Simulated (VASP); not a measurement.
# BeAs3Br (P1) in VASP: single point with r2SCAN

Aim: the single point of BeAs3Br with r2SCAN.

All numbers are computed with VASP 6.6.1; they aren't measurements. Logs are shortened: lines on timing, memory, paths and dates and some standing lists are left out, and cuts for length are marked.

**1. Starting point**

The typed cell holds 5 atoms: a = 4.020 Å, b = 3.980 Å, c = 4.149 Å, α = 88.32°, β = 90.73°, γ = 88.88°.

The cell was built by a generator and needn't be a form met in nature.

**2. Single point, r2SCAN**

Contents of POSCAR:

```
BeAs3Br
1.0
    4.0193791300      0.0391699800     -0.0264503000
    0.0391699800      3.9790231900      0.0596371500
   -0.0264503000      0.0596371500      4.1480073500
Br Be As
1 1 3
Direct
    0.4941180000      0.5144920000      0.4974730000
    0.0098360000      0.0074760000      0.9945940000
    0.0001180000      0.0088950000      0.4941930000
    0.4922080000      0.0020280000      0.9908800000
    0.9909770000      0.5108760000      0.9857140000
```

Contents of INCAR.step1:

```
SYSTEM = BeAs3Br
PREC = Accurate ; ENCUT = 520
ISMEAR = -5 ; SIGMA = 0.0619
LREAL = .False. ; LASPH = .True.
NELM = 100 ; GGA = PE
ALGO = Normal ; EDIFF = 1E-4
LWAVE = .True. ; LCHARG = .False.
```

Contents of INCAR.step2:

```
SYSTEM = BeAs3Br
PREC = Accurate ; ENCUT = 520
EDIFF = 1E-6 ; ISMEAR = -1
SIGMA = 0.0619 ; LREAL = .False.
LASPH = .True. ; NELM = 100
ALGO = Normal ; ISIF = 2
LWAVE = .False. ; LCHARG = .False.
METAGGA = R2SCAN ; LMIXTAU = .True.
LORBIT = 11 ; ISTART = 1
```

Contents of KPOINTS:

```
Automatic mesh
0
Gamma
  5 5 4
  0.5 0.5 0
```

Potentials or basis: VASP PAW PBE potentials, release 64 (Br, Be, As).

Started as:

```sh
$ cat potpaw_PBE.64/Br/POTCAR potpaw_PBE.64/Be/POTCAR potpaw_PBE.64/As/POTCAR > POTCAR
$ cp INCAR.step1 INCAR
$ mpirun -np 1 vasp_std > vasp.out
$ cp INCAR.step2 INCAR
$ mpirun -np 1 vasp_std > vasp.out
```

OUTCAR:

```text
SYSTEM = BeAs3Br
   PREC = Accurate
   ENCUT = 520
   EDIFF = 1E-6
   ISMEAR = -1
   LREAL = .False.
   LASPH = .True.
   NELM = 100
   ISIF = 2
   METAGGA = R2SCAN
   LORBIT = 11
   ISTART = 1

 ion  position               nearest neighbor table
   1  0.494  0.514  0.497-   3 2.77   4 2.82   5 2.83   3 2.83   4 2.85   3 2.85   3 2.86
   2  0.010  0.007  0.995-   4 1.94   5 1.98   5 2.00   3 2.07   3 2.08   4 2.08
   3  0.000  0.009  0.494-   2 2.07   2 2.08   1 2.77   5 2.80   1 2.83   4 2.84   1 2.85   1 2.86
                             5 2.86   4 2.89   5 2.90   4 2.90   4 2.92
   4  0.492  0.002  0.991-   2 1.94   2 2.08   5 2.77   1 2.82   5 2.83   5 2.83   3 2.84   1 2.85
                             5 2.88   3 2.89   3 2.90   3 2.92
   5  0.991  0.511  0.986-   2 1.98   2 2.00   4 2.77   3 2.80   1 2.83   4 2.83   4 2.83   3 2.86
                             4 2.88   3 2.90

  LATTYP: Found a triclinic cell.
 ALAT       =     5.8133683311
 B/A-ratio  =     0.6914505986
 C/A-ratio  =     1.6008995150
 COS(alpha) =     0.0030919445
 COS(beta)  =     0.6472815845
 COS(gamma) =     0.7005954185

  Lattice vectors:

 A1 = (   4.0458294300,  -0.0204671700,  -4.1744576500)
 A2 = (   4.0193791300,   0.0391699800,  -0.0264503000)
 A3 = (   0.0137306200,  -4.0982974900,  -8.3556518500)

Analysis of symmetry for initial positions (statically):
=====================================================================
 Subroutine PRICEL returns:
 Original cell was already a primitive cell.

 Routine SETGRP: Setting up the symmetry group for a
 triclinic supercell.

 Subroutine GETGRP returns: Found  1 space group operations
 (whereof  1 operations were pure point group operations)
 out of a pool of  2 trial point group operations.

The static configuration has the point symmetry C_1 .

Analysis of symmetry for dynamics (positions and initial velocities):
=====================================================================
 Subroutine PRICEL returns:
 Original cell was already a primitive cell.

 Routine SETGRP: Setting up the symmetry group for a
 triclinic supercell.

 Subroutine GETGRP returns: Found  1 space group operations
 (whereof  1 operations were pure point group operations)
 out of a pool of  2 trial point group operations.

The dynamic configuration has the point symmetry C_1 .

 Subroutine INISYM returns: Found  1 space group operations
 (whereof  1 operations are pure point group operations),
 and found     1 'primitive' translations

----------------------------------------------------------------------------------------

[... 115 lines left out ...]
   IALGO  =     38    algorithm
   IMIX   =      4    mixing-type and parameters
     AMIX     =   0.40;   BMIX     =  1.00
     AMIX_MAG =   1.60;   BMIX_MAG =  1.00
  volume/ion in A,a.u.               =      13.26        89.50
  Fermi-wavevector in a.u.,A,eV,Ry     =   1.166644  2.204638 18.518322  1.361058
  Thomas-Fermi vector in A             =   2.303155
   LORBIT       =     11    0 simple, 1 ext, 2 COOP (PROOUT), +10 PAW based schemes
   METAGGA = R2SCAN    functional components
   LHFCALC =     F    Hartree Fock is set to
   AEXX    =    0.0000 exact exchange contribution
   IVDW    =     0    specifies the selected vdW correction
   LEPSILON=     F    determine dielectric tensor
   LRPA    =     F    only Hartree local field effects (RPA)
 non-spin polarized calculation
  energy-cutoff  :      520.00
  volume of cell :       66.32
 maximum number of plane-waves:      1803
 NGX is ok and might be reduce to    30

 number of electron      24.0000000 magnetization

 Free energy of the ion-electron system (eV)
  ---------------------------------------------------
  ext. energy  EPLUGINS =         0.00000000
  ---------------------------------------------------
  free energy    TOTEN  =       -54.54526840 eV

  energy without entropy =      -54.51338464  energy(sigma->0) =      -54.52932652

 E-fermi :   9.1856     XC(G=0): -12.4266

 val. band max:        9.1829397493   @ k =   0.1000   0.5000   0.2500
 cond. band min:       9.1949850263   @ k =   0.3000   0.3000   0.0000
 fundamental gap:      0.0120452770
 Fermi energy:         9.1856342538

 k-point     1 :       0.1000    0.1000    0.0000
  band No.  band energies     occupation
      1     -10.0962      2.00000
      2      -5.0972      2.00000
      3      -1.4142      2.00000
      4      -0.9736      2.00000
      5       0.4882      2.00000
      6       1.5069      2.00000
[... 433 lines left out ...]
      3      -3.8550      2.00000
      4      -2.1667      2.00000
      5       1.6425      2.00000
      6       2.2145      2.00000
[... 8 lines left out ...]
     15      11.5332      0.00000
     16      12.2216      0.00000

 [... further k-points ...]

------------------------ aborting loop because EDIFF is reached ----------------------------------------

  FORCE on cell =-STRESS in cart. coord.  units (eV):
  Direction    XX          YY          ZZ          XY          YZ          ZX
  --------------------------------------------------------------------------------------
  -------------------------------------------------------------------------------------
  Total       24.2688103     23.5819890     20.0446941      0.1797423      1.0176893     -0.3763532
  in kB      586.3250058    569.7316709    484.2720031      4.3425036     24.5869781     -9.0925467
  external PRESSURE =     546.7762266 kB  Pullay stress =       0.0000000 kB

 VOLUME and BASIS-vectors are now :
 -----------------------------------------------------------------------------
  energy-cutoff  :      520.00
  volume of cell :       66.32
      direct lattice vectors                 reciprocal lattice vectors
     4.019379130  0.039169980 -0.026450300     0.248829428 -0.002473821  0.001622260
     0.039169980  3.979023190  0.059637150    -0.002473821  0.251396724 -0.003630181
    -0.026450300  0.059637150  4.148007350     0.001622260 -0.003630181  0.241142148

 POSITION                                       TOTAL-FORCE (eV/Angst)
 -----------------------------------------------------------------------------------
      1.99304      2.09620      2.08113         0.052766     -0.220511     -0.156638
      0.01352      0.08945      4.12577        -1.451059      0.299422      0.077102
     -0.01225      0.06487      2.05044        -0.156208      0.081291      0.015246
      1.95224      0.08644      4.09728         1.682696      0.122954     -0.000353
      3.97705      2.13039      4.09300        -0.128195     -0.283156      0.064643
 -----------------------------------------------------------------------------------
    total drift:                                0.000146      0.000069      0.000354

  FREE ENERGIE OF THE ION-ELECTRON SYSTEM (eV)
  ---------------------------------------------------
  free  energy   TOTEN  =       -54.5452683954 eV

  energy  without entropy=      -54.5133846434  energy(sigma->0) =      -54.52932652

 total charge

# of ion       s       p       d       tot
------------------------------------------
    1        1.665   3.172   0.122   4.959
    2        0.542   1.144   0.000   1.686
    3        1.331   1.451   0.093   2.875
    4        1.327   1.496   0.098   2.922
    5        1.323   1.514   0.098   2.935
--------------------------------------------------
tot          6.189   8.778   0.412  15.378
```

Wall time 1.8 min (1 thread of Intel Xeon Platinum 8488C (Sapphire Rapids), shared host); peak memory 0.21 GiB.

What came out:

```
Free energy                                           : -54.5453 eV
Pressure                                              : 54.7 GPa
Largest force                                         : 1.687 eV/Å
Band gap on the k mesh                                : none (metal or under the smearing width)
Valence electrons inside the program's atomic spheres : Br 4.96; Be 1.69; As 2.88, 2.92, 2.94
```

Forces on the atoms (eV/Å):
```
Br   0.053 -0.221 -0.157
Be  -1.451  0.299  0.077
As  -0.156  0.081  0.015
As   1.683  0.123  0.000
As  -0.128 -0.283  0.065
```

Levels at points of the mesh, in eV from the Fermi level:
```tsv
k point	band 8	band 9	band 10	band 11	band 12	band 13	band 14	band 15	band 16
(0.50, 0.50, 0.00)	-5.24	-5.07	-4.92	-2.66	-2.44	2.16	2.54	3.41	5.04
(0.50, 0.50, 0.50)	-9.08	0.72	1.21	1.53	3.01	3.64	4.82	5.06	5.50
```

Caveat: the k mesh is coarse (spacing up to 0.38 Å⁻¹), so the values aren't converged; the pressure on the cell as given is tens of GPa; the PAW data sets were made with another functional, which shifts forces and pressure a little.
